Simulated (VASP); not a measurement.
These are r2SCAN meta-GGA, VASP's PBE PAW potentials (set 64) (plane waves; VASP) values and carry that method's errors.

Input for VASP

File POSCAR:
```
SnS2
1.0
  1.8168825230  -3.1469331193   0.0000000000
  1.8168825230   3.1469331193   0.0000000000
  0.0000000000   0.0000000000   6.1814312978
Sn S
1 2
Cartesian
  0.0000000000   0.0000000000   0.0000000000
  1.8168825230   1.0489798044   1.4476916575
  1.8168825230  -1.0489798044   4.7337396403
```

**INCAR**
```
ALGO=Normal
EDIFF=1E-7
EDIFFG=-0.01
ENCUT=520
IBRION=2
ISIF=4
ISMEAR=0
LASPH=.True.
LCHARG=.False.
LMAXMIX=4
LMIXTAU=.True.
LREAL=.False.
LWAVE=.False.
METAGGA=R2SCAN
NELM=100
NSW=30
PREC=Accurate
SIGMA=0.05
SYSTEM=SnS2
```

File KPOINTS:
```
kpoints
0
G
 7 7 4
```

POTCAR, in this order: Sn_d S (PBE.64 set). Program: vasp_std.

The run wrote:

### OSZICAR
```
...
DAV:   1    -0.422189766740E+02   -0.56484E-02   -0.66523E-01   953   0.436E+00    0.371E-01
DAV:   2    -0.422203359024E+02   -0.13592E-02   -0.33291E-02  1250   0.157E+00    0.174E-01
DAV:   3    -0.422214039753E+02   -0.10681E-02   -0.16576E-03  1052   0.427E-01    0.136E-01
DAV:   4    -0.422211881285E+02    0.21585E-03   -0.57915E-04  1232   0.224E-01    0.729E-02
DAV:   5    -0.422213177416E+02   -0.12961E-03   -0.22005E-04   995   0.159E-01    0.270E-02
DAV:   6    -0.422212925363E+02    0.25205E-04   -0.61492E-05  1022   0.803E-02    0.212E-02
DAV:   7    -0.422213147519E+02   -0.22216E-04   -0.63741E-06  1091   0.280E-02    0.147E-02
DAV:   8    -0.422213202205E+02   -0.54686E-05   -0.45428E-06   994   0.190E-02    0.171E-03
DAV:   9    -0.422213272861E+02   -0.70655E-05   -0.27456E-06  1112   0.161E-02    0.311E-03
DAV:  10    -0.422213275875E+02   -0.30146E-06   -0.22206E-07  1124   0.330E-03    0.493E-03
DAV:  11    -0.422213269046E+02    0.68293E-06   -0.22373E-08   534   0.172E-03    0.535E-03
DAV:  12    -0.422213255593E+02    0.13453E-05   -0.15159E-07   734   0.309E-03    0.469E-03
DAV:  13    -0.422213255161E+02    0.43208E-07   -0.32389E-08   492   0.150E-03
   2 F= -.42221326E+02 E0= -.42221326E+02  d E =-.799719E-02
       N       E                     dE             d eps       ncg     rms          rms(c)
DAV:   1    -0.422210938236E+02    0.23174E-03   -0.99154E-01   952   0.532E+00    0.449E-01
DAV:   2    -0.422230528536E+02   -0.19590E-02   -0.49238E-02  1234   0.190E+00    0.213E-01
DAV:   3    -0.422246149440E+02   -0.15621E-02   -0.24392E-03  1052   0.521E-01    0.166E-01
DAV:   4    -0.422242918481E+02    0.32310E-03   -0.84902E-04  1213   0.275E-01    0.888E-02
DAV:   5    -0.422244878012E+02   -0.19595E-03   -0.32117E-04  1004   0.193E-01    0.333E-02
DAV:   6    -0.422244519361E+02    0.35865E-04   -0.84455E-05  1015   0.947E-02    0.255E-02
DAV:   7    -0.422244818652E+02   -0.29929E-04   -0.86052E-06  1106   0.329E-02    0.181E-02
DAV:   8    -0.422244905543E+02   -0.86892E-05   -0.64756E-06  1009   0.229E-02    0.259E-03
DAV:   9    -0.422244999945E+02   -0.94401E-05   -0.45197E-06  1095   0.207E-02    0.389E-03
DAV:  10    -0.422245003071E+02   -0.31265E-06   -0.35147E-07  1192   0.427E-03    0.614E-03
DAV:  11    -0.422244995178E+02    0.78927E-06   -0.33370E-08   610   0.212E-03    0.674E-03
DAV:  12    -0.422244979824E+02    0.15354E-05   -0.18339E-07   764   0.348E-03    0.622E-03
DAV:  13    -0.422244979608E+02    0.21592E-07   -0.44057E-08   505   0.174E-03
   3 F= -.42224498E+02 E0= -.42224498E+02  d E =-.111696E-01
       N       E                     dE             d eps       ncg     rms          rms(c)
DAV:   1    -0.422398102963E+02   -0.15312E-01   -0.71286E-01   957   0.619E+00    0.781E-01
DAV:   2    -0.422315083923E+02    0.83019E-02   -0.45471E-02  1151   0.235E+00    0.401E-01
DAV:   3    -0.422278173960E+02    0.36910E-02   -0.77703E-03  1354   0.910E-01    0.221E-01
DAV:   4    -0.422273593407E+02    0.45806E-03   -0.17721E-03  1244   0.554E-01    0.703E-02
DAV:   5    -0.422274442821E+02   -0.84941E-04   -0.79878E-04  1058   0.296E-01    0.317E-02
DAV:   6    -0.422273419753E+02    0.10231E-03   -0.40396E-04   981   0.202E-01    0.229E-02
DAV:   7    -0.422274284534E+02   -0.86478E-04   -0.10686E-04   981   0.954E-02    0.333E-03
DAV:   8    -0.422274182030E+02    0.10250E-04   -0.88567E-06  1175   0.301E-02    0.401E-03
DAV:   9    -0.422274284959E+02   -0.10293E-04   -0.11805E-06  1078   0.115E-02    0.280E-03
DAV:  10    -0.422274185904E+02    0.99055E-05   -0.48304E-07  1077   0.753E-03    0.812E-04
DAV:  11    -0.422274275467E+02   -0.89563E-05   -0.32832E-07   957   0.673E-03    0.214E-04
DAV:  12    -0.422274258966E+02    0.16500E-05   -0.30371E-08   595   0.185E-03    0.128E-04
DAV:  13    -0.422274265828E+02   -0.68616E-06   -0.68828E-09   497   0.808E-04    0.694E-05
DAV:  14    -0.422274259315E+02    0.65129E-06   -0.25654E-09   496   0.505E-04    0.279E-05
DAV:  15    -0.422274260854E+02   -0.15389E-06   -0.34902E-10   491   0.206E-04    0.105E-05
DAV:  16    -0.422274260471E+02    0.38263E-07   -0.10632E-10   491   0.110E-04
   4 F= -.42227426E+02 E0= -.42227426E+02  d E =-.292809E-02
       N       E                     dE             d eps       ncg     rms          rms(c)
DAV:   1    -0.422297437542E+02   -0.23177E-02   -0.12015E-01   957   0.254E+00    0.323E-01
DAV:   2    -0.422283431119E+02    0.14006E-02   -0.76242E-03  1143   0.106E+00    0.164E-01
DAV:   3    -0.422277330334E+02    0.61008E-03   -0.13005E-03  1401   0.407E-01    0.903E-02
DAV:   4    -0.422276402097E+02    0.92824E-04   -0.30734E-04  1246   0.229E-01    0.266E-02
DAV:   5    -0.422276776016E+02   -0.37392E-04   -0.15181E-04  1044   0.129E-01    0.115E-02
DAV:   6    -0.422276443603E+02    0.33241E-04   -0.64917E-05   973   0.818E-02    0.851E-03
DAV:   7    -0.422276654006E+02   -0.21040E-04   -0.12156E-05  1014   0.315E-02    0.131E-03
DAV:   8    -0.422276606310E+02    0.47697E-05   -0.14621E-06  1154   0.123E-02    0.165E-03
DAV:   9    -0.422276645883E+02   -0.39573E-05   -0.21430E-07  1020   0.483E-03    0.117E-03
DAV:  10    -0.422276606866E+02    0.39017E-05   -0.79479E-08   801   0.300E-03    0.228E-04
DAV:  11    -0.422276639889E+02   -0.33023E-05   -0.41497E-08   561   0.244E-03    0.875E-05
DAV:  12    -0.422276634634E+02    0.52549E-06   -0.43003E-09   488   0.709E-04    0.549E-05
DAV:  13    -0.422276636201E+02   -0.15675E-06   -0.98498E-10   487   0.347E-04    0.377E-05
DAV:  14    -0.422276634617E+02    0.15843E-06   -0.36769E-10   485   0.234E-04    0.189E-05
DAV:  15    -0.422276634000E+02    0.61730E-07   -0.15354E-10   485   0.144E-04
   5 F= -.42227663E+02 E0= -.42227663E+02  d E =-.316544E-02
       N       E                     dE             d eps       ncg     rms          rms(c)
DAV:   1    -0.422276725508E+02   -0.90891E-05   -0.57194E-04   957   0.176E-01    0.223E-02
DAV:   2    -0.422276671707E+02    0.53801E-05   -0.36286E-05  1143   0.762E-02    0.113E-02
DAV:   3    -0.422276623833E+02    0.47875E-05   -0.61067E-06  1379   0.285E-02    0.626E-03
DAV:   4    -0.422276641964E+02   -0.18131E-05   -0.14773E-06  1249   0.156E-02    0.180E-03
DAV:   5    -0.422276613288E+02    0.28676E-05   -0.75457E-07  1012   0.899E-03    0.764E-04
DAV:   6    -0.422276637181E+02   -0.23893E-05   -0.29812E-07   960   0.556E-03    0.568E-04
DAV:   7    -0.422276625485E+02    0.11696E-05   -0.48323E-08   533   0.203E-03    0.756E-05
DAV:   8    -0.422276629980E+02   -0.44948E-06   -0.93787E-09   479   0.968E-04    0.744E-05
DAV:   9    -0.422276625121E+02    0.48583E-06   -0.35001E-09   479   0.606E-04    0.754E-05
DAV:  10    -0.422276628939E+02   -0.38183E-06   -0.98706E-10   479   0.335E-04    0.171E-05
DAV:  11    -0.422276626864E+02    0.20757E-06   -0.24091E-10   479   0.187E-04    0.155E-05
DAV:  12    -0.422276627204E+02   -0.34040E-07   -0.55880E-11   479   0.855E-05
   6 F= -.42227663E+02 E0= -.42227663E+02  d E =-.316476E-02
       N       E                     dE             d eps       ncg     rms          rms(c)
DAV:   1    -0.422276627073E+02   -0.20947E-07   -0.23470E-03   952   0.254E-01    0.216E-02
DAV:   2    -0.422276718280E+02   -0.91207E-05   -0.11549E-04  1250   0.899E-02    0.885E-03
DAV:   3    -0.422276735406E+02   -0.17126E-05   -0.51165E-06  1054   0.233E-02    0.675E-03
DAV:   4    -0.422276736636E+02   -0.12299E-06   -0.17226E-06  1231   0.119E-02    0.372E-03
DAV:   5    -0.422276730383E+02    0.62524E-06   -0.74361E-07   992   0.943E-03    0.132E-03
DAV:   6    -0.422276738518E+02   -0.81348E-06   -0.28191E-07   837   0.541E-03    0.123E-03
DAV:   7    -0.422276736261E+02    0.22570E-06   -0.23048E-08   509   0.185E-03    0.908E-04
DAV:   8    -0.422276737372E+02   -0.11111E-06   -0.18124E-08   485   0.135E-03    0.823E-05
DAV:   9    -0.422276733241E+02    0.41316E-06   -0.10013E-08   485   0.111E-03    0.180E-04
DAV:  10    -0.422276733437E+02   -0.19638E-07   -0.18916E-09   485   0.399E-04
   7 F= -.42227673E+02 E0= -.42227673E+02  d E =-.106233E-04
```

File OUTCAR:
```
------------------------ aborting loop because EDIFF is reached ----------------------------------------
  FORCE on cell =-STRESS in cart. coord.  units (eV):
  Direction    XX          YY          ZZ          XY          YZ          ZX
  --------------------------------------------------------------------------------------
  Total        0.2336533      0.2336534      0.2247085      0.0000000     -0.0000000      0.0000000
  in kB        5.2960138      5.2960149      5.0932694      0.0000000     -0.0000000      0.0000000
  external PRESSURE =       5.2284327 kB  Pullay stress =       0.0000000 kB
  volume of cell :       70.69
      direct lattice vectors                 reciprocal lattice vectors
     1.832580395 -3.174122678  0.000000000     0.272839326 -0.157523842 -0.000000000
     1.832580395  3.174122678 -0.000000000     0.272839326  0.157523842  0.000000000
    -0.000000000 -0.000000000  6.075984579    -0.000000000  0.000000000  0.164582380
 POSITION                                       TOTAL-FORCE (eV/Angst)
 -----------------------------------------------------------------------------------
      0.00000      0.00000      0.00000        -0.000000     -0.000000      0.000000
      1.83258      1.05804      1.46201        -0.000000     -0.000000     -0.001376
      1.83258     -1.05804      4.61397         0.000000      0.000000      0.001376
 -----------------------------------------------------------------------------------
    total drift:                                0.000000     -0.000000      0.000000
  FREE ENERGIE OF THE ION-ELECTRON SYSTEM (eV)
  ---------------------------------------------------
  free  energy   TOTEN  =       -42.2276733437 eV

  energy  without entropy=      -42.2276733437  energy(sigma->0) =      -42.22767334

 reached required accuracy - stopping structural energy minimisation
```
(Selected blocks of OUTCAR.)

**CONTCAR**
```
SnS2
   1.00000000000000
     1.8325803954100750   -3.1741226783327581    0.0000000000000000
     1.8325803954100750    3.1741226783327581   -0.0000000000000000
    -0.0000000000000000   -0.0000000000000000    6.0759845786881890
  Sn              S
     1     2
Direct
     0.0000000000000000    0.0000000000000000    0.0000000000000000
     0.3333330000000032    0.6666669999999968    0.2406214550510333
     0.6666669999999968    0.3333330000000032    0.7593785449489666
```

The compound is SnS2 in the 1T layered structure. This cell is one point of a volume scan, at 0.97 of the reference volume. Symmetry was kept, so distortions that lower it aren't found.
